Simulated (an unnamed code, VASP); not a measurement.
# Ti35Cr in two plane-wave programs, part 2 of 2

Wanted: the spread between two codes on one cell, functional and k mesh.  The structure shown is the end of the VASP relaxation below.

VASP 6.6.1 and the unnamed code.

So far: The starting structure; VASP: relaxation, PBEsol.

In doubt: too few empty bands were carried, so the values of those runs are not to be relied on.

### Step 3. The unnamed code: single point, PBEsol

Level of this step: the unnamed code beside VASP: Kohn-Sham DFT, plane waves, PBEsol (unnamed code).

The unnamed code runs on its default PAW (the set named soft_2) files.

The same cell, functional, mesh and smearing now go to the unnamed code, which takes its cutoff from its data sets.

File input.yaml:

```yaml
crystal:
  lattice:
    - [8.6637891, 0.0, 0.0]
    - [-4.33189455, 7.50306145, 0.0]
    - [0.0, 0.0, 9.15942453]
  atoms:
    - { symbol: Cr, position: [0.99999987, 5.2e-07, 1.6e-07], spin: 0.6 }
    - { symbol: Ti, position: [3.7e-07, 6.5e-07, 0.49999951] }
    - { symbol: Ti, position: [0.99654286, 0.3289702, 4.1e-07] }
    - { symbol: Ti, position: [0.00071974, 0.33323022, 0.49999997] }
    - { symbol: Ti, position: [0.9965429, 0.66757208, 1.3e-07] }
    - { symbol: Ti, position: [0.00071991, 0.66748922, 0.4999999] }
    - { symbol: Ti, position: [0.33242781, 0.00345724, 6.8e-07] }
    - { symbol: Ti, position: [0.33251169, 0.99928058, 0.49999956] }
    - { symbol: Ti, position: [0.33242771, 0.3289701, 4.5e-07] }
    - { symbol: Ti, position: [0.33251079, 0.33323044, 0.49999954] }
    - { symbol: Ti, position: [0.33333334, 0.6666673, 3.5e-07] }
    - { symbol: Ti, position: [0.33333361, 0.66666678, 0.49999991] }
    - { symbol: Ti, position: [0.67102942, 0.00345694, 3.2e-07] }
    - { symbol: Ti, position: [0.66676887, 0.99928038, 0.49999977] }
    - { symbol: Ti, position: [0.66666696, 0.33333329, 1.9e-07] }
    - { symbol: Ti, position: [0.66666699, 0.33333366, 0.49999947] }
    - { symbol: Ti, position: [0.6710293, 0.66757181, 1.7e-07] }
    - { symbol: Ti, position: [0.66676899, 0.66748835, 0.49999986] }
    - { symbol: Ti, position: [0.10912294, 0.21824642, 0.24746565] }
    - { symbol: Ti, position: [0.10912271, 0.21824581, 0.75253461] }
    - { symbol: Ti, position: [0.11143513, 0.55571745, 0.24874678] }
    - { symbol: Ti, position: [0.11143515, 0.55571743, 0.7512533] }
    - { symbol: Ti, position: [0.10912326, 0.89087699, 0.2474655], spin: 0.6 }
    - { symbol: Ti, position: [0.10912301, 0.89087679, 0.75253452], spin: 0.6 }
    - { symbol: Ti, position: [0.44602263, 0.22301116, 0.25074999] }
    - { symbol: Ti, position: [0.44602326, 0.22301158, 0.7492499] }
    - { symbol: Ti, position: [0.44428189, 0.55571774, 0.24874713] }
    - { symbol: Ti, position: [0.4442821, 0.55571814, 0.75125285] }
    - { symbol: Ti, position: [0.44428236, 0.8885648, 0.24874652] }
    - { symbol: Ti, position: [0.44428209, 0.88856475, 0.75125335] }
    - { symbol: Ti, position: [0.77698839, 0.22301118, 0.25074974] }
    - { symbol: Ti, position: [0.7769887, 0.22301123, 0.7492501] }
    - { symbol: Ti, position: [0.77698882, 0.55397743, 0.25074951] }
    - { symbol: Ti, position: [0.776989, 0.5539778, 0.74925033] }
    - { symbol: Ti, position: [0.78175407, 0.89087718, 0.24746553] }
    - { symbol: Ti, position: [0.78175335, 0.89087637, 0.75253432], spin: 0.6 }
hamiltonian:
  xc: pbesol
  pseudopotentials: { kind: paw }
magnetization:
  spin_polarized: true
kpoints:
  mp_grid: { grid: [5, 5, 4] }
scf:
  occupations: { method: methfessel_paxton, width: 0.2 }
  n_extra_bands: 16
output:
  forces: true
  eigenvalues: true
```

The run is started by

```
dft run input.yaml --threads 8 --pin off --max-ram 18432MiB --backend cpu --events-out ev --progress --plain --runs-dir out
```

Numbers of over 12 decimals in the logs are rounded to 6 here.

The program printed:

```text
Warning: the band count 233 (scf.n_extra_bands) hosts the net moment |M| = 2.4000 μB (N_el = 434) but caps the reachable moment at 2·n_bands − N_el = 32.0000 μB, below the 262 bands that the automatic rule leaves for it — a moment growing past the seed, or the majority channel's smearing tail, pins there with fewer empty majority states than that count leaves; raise or omit scf.n_extra_bands unless the cap is intended
scf.n_extra_bands = 16 over 217 filled bands (N_el = 434.0): the run solves 233 bands
Engine: dft, aarch64-unknown-linux-gnu
Pseudopotentials: kind: paw
Pseudopotential: Cr, paw, valence charge 14, recommended cutoff 420 eV (normal), Cr.paw
Pseudopotential: Ti, paw, valence charge 12, recommended cutoff 420 eV (normal), Ti.paw
Functional definition: PBEsol
  exchange = pbesol_x
  correlation = pbesol_c
Crystal: 36 atoms, lattice volume = 595.408 Å³
Basis set: ecut = 420 eV, 11653 PW (Γ), exchange–correlation on 120×120×128 points (8 copies of the dense FFT grid, shifted against one another)
Bands: 233, of which v1, the nominal top of the filled ones, is band 217 counted from 1 (216 counted from 0)
Symmetry: 1 space group operations
Space group: P1 (ITA 1), of the structure as read, at distance tolerance 8.4e-5 Å
Magnetic group: BNS 1.1 (UNI 1), of the structure as read, at distance tolerance 8.4e-5 Å
k-points: 51 of 100 (time reversal used)
Non-local potential: Cr, projectors of the file, l = 0: 3, l = 1: 2, l = 2: 3, l = 3: 1
Non-local potential: Ti, projectors of the file, l = 0: 3, l = 1: 2, l = 2: 3, l = 3: 1
PAW form: soft (Blöchl's): semilocal exchange-correlation on the pseudo side does not see the compensation charge
PAW frozen core: Cr, regenerated for the run's functional, and the local potential with it (the file was generated under x = pbe(κ = 0.804, μ = 0.219515), c = pbe(β = 0.066725))
PAW frozen core: Ti, regenerated for the run's functional, and the local potential with it (the file was generated under x = pbe(κ = 0.804, μ = 0.219515), c = pbe(β = 0.066725))
PAW one-centre angular grid: Cr, 590 points (default); XC on 64 Gauss nodes
PAW one-centre angular grid: Ti, 590 points (default); XC on 64 Gauss nodes
Initial density: superposition of atomic densities (chi_scale 0.1, normalization cell)
Starting moments: Σ|m| = 2.4 μB on 4 of 36 sites
Initial wavefunctions: pseudopotential atomic-orbital guess
Functional: x = pbesol(κ = 0.804, μ = 0.123457), c = pbesol(β = 0.046)
SCF iter   1: F=—  HF=-89924.290139 eV  |F-HF|=—  |Δ(HF+E_count)|=         —  Δρ=6.09e-2 (↑6.09e-2 ↓4.93e-2)  dr2=1.18e2  dr2_m=4.51e-1  M=0.382 μB ∫|m|=1.076 μB  β_m=0.30  ethr=3.10e-3  ⟨swp⟩=6.2  Hψ=88379  notcnv=0
Mixer restart at iter 1: flushing history
preconditioner: auto → Kerker (q_TF=auto, 2.588 Å⁻¹)  [metal: Δε(μ)=0.000 eV  Ē_g=2.353 eV  σ=0.200 eV  W_gap=0.00  n_scr=162 (ndim 8)  ℏωp=18.4 eV  f_vac=0.000  D(μ)=33.66/eV (n_scr^D=326)]
spin=Collinear: Kerker preconditioning applied to the charge; magnetization (m = ρ↑ − ρ↓) channel mixes plain (no charge-response kernel on spin).
SCF iter   2: F=—  HF=-89936.957317 eV  |F-HF|=—  |Δ(HF+E_count)|=         —  Δρ=3.93e-2 (↑3.93e-2 ↓2.57e-2)  dr2=1.22e1  dr2_m=3.27e0  M=2.223 μB ∫|m|=3.369 μB  β_m=0.30  ethr=3.10e-3  ⟨swp⟩=4.4  Hψ=93617  notcnv=0  defer=2
Mixer restart at iter 2: flushing history
SCF iter   3: F=—  HF=-89935.212457 eV  |F-HF|=—  |Δ(HF+E_count)|=    1.74e0  Δρ=1.57e-2 (↑1.57e-2 ↓1.31e-2)  dr2=4.20e0  dr2_m=2.12e-1  M=1.275 μB ∫|m|=2.288 μB  β_m=0.40  ethr=2.81e-3  ⟨swp⟩=3.0  Hψ=47141  notcnv=0
SCF iter   4: F=—  HF=-89934.449485 eV  |F-HF|=—  |Δ(HF+E_count)|=   7.63e-1  Δρ=9.05e-3 (↑9.05e-3 ↓6.64e-3)  dr2=1.00e0  dr2_m=1.17e-1  M=1.401 μB ∫|m|=2.203 μB  β_m=0.46  ethr=9.67e-4  ⟨swp⟩=2.1  Hψ=35584  notcnv=0
SCF iter   5: F=—  HF=-89934.841143 eV  |F-HF|=—  |Δ(HF+E_count)|=   3.92e-1  Δρ=4.92e-3 (↑4.92e-3 ↓3.47e-3)  dr2=4.96e-1  dr2_m=4.54e-2  M=1.479 μB ∫|m|=2.166 μB  β_m=0.57  ethr=2.31e-4  ⟨swp⟩=3.6  Hψ=48637  notcnv=0
SCF iter   6: F=—  HF=-89934.975495 eV  |F-HF|=—  |Δ(HF+E_count)|=   1.34e-1  Δρ=3.61e-3 (↑3.61e-3 ↓2.77e-3)  dr2=1.53e-1  dr2_m=3.77e-2  M=1.620 μB ∫|m|=2.301 μB  β_m=0.76  ethr=1.14e-4  ⟨swp⟩=3.0  Hψ=34410  notcnv=0
SCF iter   7: F=—  HF=-89935.000205 eV  |F-HF|=—  |Δ(HF+E_count)|=   2.47e-2  Δρ=4.53e-3 (↑4.53e-3 ↓2.48e-3)  dr2=2.01e-1  dr2_m=4.84e-2  M=1.848 μB ∫|m|=2.586 μB  β_m=0.68  ethr=3.53e-5  ⟨swp⟩=3.0  Hψ=50707  notcnv=0
SCF iter   8: F=—  HF=-89934.996433 eV  |F-HF|=—  |Δ(HF+E_count)|=   3.77e-3  Δρ=3.12e-3 (↑3.12e-3 ↓3.06e-3)  dr2=9.36e-2  dr2_m=4.45e-2  M=1.952 μB ∫|m|=2.788 μB  β_m=0.59  ethr=3.53e-5  ⟨swp⟩=3.2  Hψ=35137  notcnv=0
[...]
iteration 18: the input's own smearing fills from here on; a Gaussian of 0.2 eV has filled iterations ahead of it
[...]
SCF iter  24: F=—  HF=-89934.594878 eV  |F-HF|=—  |Δ(HF+E_count)|=   1.08e-4  S|Δr|=    0.00e0  Δρ=8.09e-5 (↑8.09e-5 ↓6.46e-5)  dr2=2.10e-5  dr2_m=2.11e-5  M=2.659 μB ∫|m|=4.010 μB  β_m=0.55  ethr=1.24e-8  ⟨swp⟩=5.5  Hψ=62708  notcnv=0
[...]
SCF iter  30: F=—  HF=-89934.594891 eV  |F-HF|=—  |Δ(HF+E_count)|=   1.11e-7  S|Δr|=    0.00e0  Δρ=1.12e-5 (↑1.12e-5 ↓4.90e-6)  dr2=2.47e-6  dr2_m=6.13e-8  M=2.646 μB ∫|m|=4.017 μB  β_m=0.54  ethr=1.14e-10  ⟨swp⟩=3.9  Hψ=50397  notcnv=0  recentre
iter 31 met the thresholds in force, and the SCF goes on: an eigenvalue changes by 1.63 meV, over its tolerance of 0.50 meV (output.eigenvalues, Limitations)
SCF iter  31: F=-89934.594890 eV  HF=-89934.594891 eV  |F-HF|=7.65e-8  |Δ(HF+E_count)|=   1.43e-7  S|Δr|=    0.00e0  Δρ=2.19e-6 (↑2.03e-6 ↓2.19e-6)  dr2=8.81e-8  dr2_m=1.19e-8  M=2.646 μB ∫|m|=4.017 μB  β_m=0.71  ethr=2.30e-11  ⟨swp⟩=3.6  Hψ=81497  notcnv=0
SCF iter  32: F=-89934.594890 eV  HF=-89934.594891 eV  |F-HF|=5.68e-8  |Δ(HF+E_count)|=   1.28e-8  S|Δr|=    0.00e0  Δρ=1.48e-6 (↑1.48e-6 ↓1.18e-6)  dr2=6.14e-8  dr2_m=3.07e-9  M=2.646 μB ∫|m|=4.017 μB  ethr=2.03e-11  ⟨swp⟩=2.4  Hψ=60013  notcnv=0
SCF 1 converged in 32 iterations: F = -89934.594890 eV  dr2 = 6.14e-8
  greatest PAW one-centre occupation: 1.000 electrons in one spin orbital (limit 2), on the Cr atom at site 0 (counted from 0), in its partial waves of l = 0
WARN: the bands leave out some 5.976e-3 electrons a cell, over the threshold 1e-3 (by scf.eigensolver.empty_state_threshold): the first level above them, at 14.4081 eV, would hold -7.024e-3 of 1 at k-index 31 (spin ↑), k = (0.4000, 0.0000, 0.0000) — raise scf.n_extra_bands (try 262 bands in all)
this state was not tested for a lower state beside it, because cold or Methfessel-Paxton smearing, or corrected tetrahedra, fill the levels in a way that the test cannot read (fill_not_monotonic; see scf.lower_state_search)
SCF converged after 32 iterations
an eigenvalue changed by more than its tolerance at an iteration that met the thresholds in force, so the SCF went on 1 time: the last check found none over its tolerance
Magnetization: 2.6456 μB (218.3228 up, 215.6772 down)
Absolute magnetization: 4.1002 μB (∫|ρ↑−ρ↓|, with the PAW one-centre terms)
Spin contamination: 1.0935 ħ² per cell (⟨S²⟩ above its minimum at these occupations)
Per-site moments (μB) at R_I (Å): [(2.191610, 1.153459), (0.102970, 1.169036), (-0.00341755, 1.162701), (0.030634, 1.168924), (-0.00341837, 1.162703), (0.030630, 1.168924), (-0.0034169, 1.162701), (0.030630, 1.168921), (-0.00341843, 1.162702), (0.030632, 1.168922), (0.028417, 1.164018), (0.014306, 1.171678), (-0.00341578, 1.162702), (0.030632, 1.168923), (0.017149, 1.167864), (0.00366725, 1.163273), (-0.00341809, 1.1 [...]
Free energy (F): -89934.594890 eV
Harris-Foulkes:  -89934.594891 eV  (|F-HF|=5.68e-8)
Internal energy: -89934.659802 eV  (E = F + TS)
E sigma→0 (E₀):  -89934.611118 eV
Entropy (-TS):   0.064912 eV (1.803 meV/atom)
Fermi energy:    14.000194 eV
Step filling:    the computed levels leave a gap of 0.0000 eV = 0.0 smearing widths at the electron count; against every level under it full and every level over it empty, smearing changes F+E_penalty+E_count by +15.888 meV and its σ→0 estimate by -0.340 meV
--- Per-component energies (eV) ---
  E_band       = -5401.381170
  E_kinetic    = 9904.431807
  E_local      = -29097.357170  (includes V_loc(G=0)·N_el)
  E_nonlocal   = 411.358850
  E_hartree    = 12018.571810
  E_xc         = -3532.491812
  E_vxc        = -4442.706738  (∫ρ·V_xc dr)
  E_paw        = -36959.127629  (= ΣΔE_a)
  E_vpaw       = -6214.254987  (= ΣTr[D̂ρ^β])
  E_aug_tail   = 0.004068  (compensation charges beyond the density's cutoff)
  E_ewald      = -42685.088177
  E_core_change = 5.038450  (= ΣΔE_core)
  E_smearing   = 0.064912  (= −TS)
  E_closure    = -0.000000  (closes the sum)
  Σ components = -89934.594890   (vs F -89934.594890, Δ=0.00e0)
--- Forces (eV/Å), atoms counted from 1 ---
  atom   1  Cr     0.00000695    -0.00002708    -0.00000743
  atom   2  Ti     0.00000352    -0.00004066     0.00002915
  atom   3  Ti     0.00179772     0.02023496    -0.00001809
  atom   4  Ti     0.01988872     0.01910924     0.00000245
  atom   5  Ti     0.01840153    -0.00853343    -0.00000261
  atom   6  Ti     0.02647092     0.00768814     0.00000092
  atom   7  Ti     0.01659989    -0.01165964    -0.00005176
  atom   8  Ti     0.00654894    -0.02679810     0.00003529
  atom   9  Ti    -0.00181157     0.02024495    -0.00003654
  atom  10  Ti    -0.01990405     0.01909384     0.00003768
  atom  11  Ti     0.00001921    -0.00004631    -0.00001660
  atom  12  Ti    -0.00002164     0.00000645     0.00000404
  atom  13  Ti    -0.01660057    -0.01166896    -0.00002525
  atom  14  Ti    -0.00655068    -0.02679394     0.00001523
  atom  15  Ti    -0.00000604    -0.00000992    -0.00001790
  atom  16  Ti     0.00001302     0.00001170     0.00002929
  atom  17  Ti    -0.01842270    -0.00852509     0.00000050
  atom  18  Ti    -0.02646559     0.00772195    -0.00000609
  atom  19  Ti     0.00001757     0.00144916    -0.02712676
  atom  20  Ti     0.00002131     0.00147388     0.02712181
  atom  21  Ti     0.00306506     0.00178456    -0.02365007
  atom  22  Ti     0.00307249     0.00177602     0.02365576
  atom  23  Ti     0.00125371    -0.00073066    -0.02712073
  atom  24  Ti     0.00127479    -0.00070751     0.02711960
[...]
atom  29  Ti     0.00000542    -0.00355925    -0.02364225
  atom  30  Ti    -0.00000133    -0.00354532     0.02365821
  atom  31  Ti    -0.00256059     0.00148721     0.01773178
  atom  32  Ti    -0.00257499     0.00148727    -0.01772248
  atom  33  Ti    -0.00001012    -0.00296490     0.01774255
  atom  34  Ti    -0.00000939    -0.00299679    -0.01774207
  atom  35  Ti    -0.00127638    -0.00075132    -0.02711954
  atom  36  Ti    -0.00126043    -0.00071407     0.02711463
  max |Σ_I F_I| component: 1.97e-6 eV/Å
--- Band table (eV; the first three rows and the last of 102) ---
  k-point 0 ↑: bands = [... 213 lower, 13.7221, 13.8011, 13.8048, 13.9302, 13.9302, 13.9603, 14.0735, 14.1418, ... 12 higher]
  k-point 1 ↑: bands = [... 213 lower, 13.7739, 13.8502, 13.8831, 13.9243, 13.9338, 13.9338, 14.0766, 14.1515, ... 12 higher]
  k-point 2 ↑: bands = [... 213 lower, 13.8250, 13.9191, 13.9191, 13.9543, 13.9673, 14.0092, 14.0571, 14.0589, ... 12 higher]
  k-point 50 ↓: bands = [... 213 lower, 13.7574, 13.7831, 14.0152, 14.0867, 14.1460, 14.1505, 14.1631, 14.2005, ... 12 higher]
```

Wall time 52 min (8 threads of Arm Neoverse N1, shared host); peak memory 13 GiB; 6.8 h of CPU time.

In the SCF lines HF is the Harris–Foulkes energy and dr2 the Hartree energy of the density residual, in eV; the loop may stop once dr2 is under the threshold and the program's other checks hold. Hψ counts applications of the Hamiltonian.

### Step 4. Differences

Known differences besides the PAW data sets themselves: the data sets hold 434 valence electrons in the unnamed code (default PAW (the set named soft_2) files) and 146 in VASP; the cutoff is 420 eV in the unnamed code and 300 eV in VASP (PREC = Normal, projectors in real space); the unnamed code makes its cores anew for this functional, VASP keeps those of its PBE data sets; site moments are counted in spheres of each program's own size. Total energies have different zeros and are not compared.

The two programs side by side:

```csv
quantity,unnamed code,VASP,difference
total moment (μB),2.65,2.71,-0.06
moment on Cr1 (μB),2.19,2.31,-0.12
moment on Ti2 (μB),0.10,0.13,-0.03
moment on Ti19 (μB),-0.05,-0.06,+0.01
moment on Ti20 (μB),-0.05,-0.06,+0.01
moment on Ti24 (μB),-0.05,-0.06,+0.01
moment on Ti23 (μB),-0.05,-0.06,+0.01
moment on Ti35 (μB),-0.05,-0.06,+0.01
moment on Ti36 (μB),-0.05,-0.06,+0.01
```

At this near-relaxed geometry the largest component of a force difference is 11 meV/Å.

### Step 5. Results

```json
{
 "difference in moment on Cr1 (single point, PBEsol)": "-0.12 μB"
}
```

**Reading.** The difference in moment on Cr1 is -0.12 μB (single point, PBEsol). How closely two codes agree says nothing of how well the functional describes the real material.

[Lines on the potential files, build, host, timing and source positions are cut from VASP's logs without a mark.]

[Logs are printed without paths, hosts, clocks, repeated set-up lines and the standing remarks that a program may print on its own settings, such as how far it seeks lower states.]

[Hosts, paths, dates, database ids (printed as entryN), source tags and the programs' standing remarks are cut or masked in the printed files.]
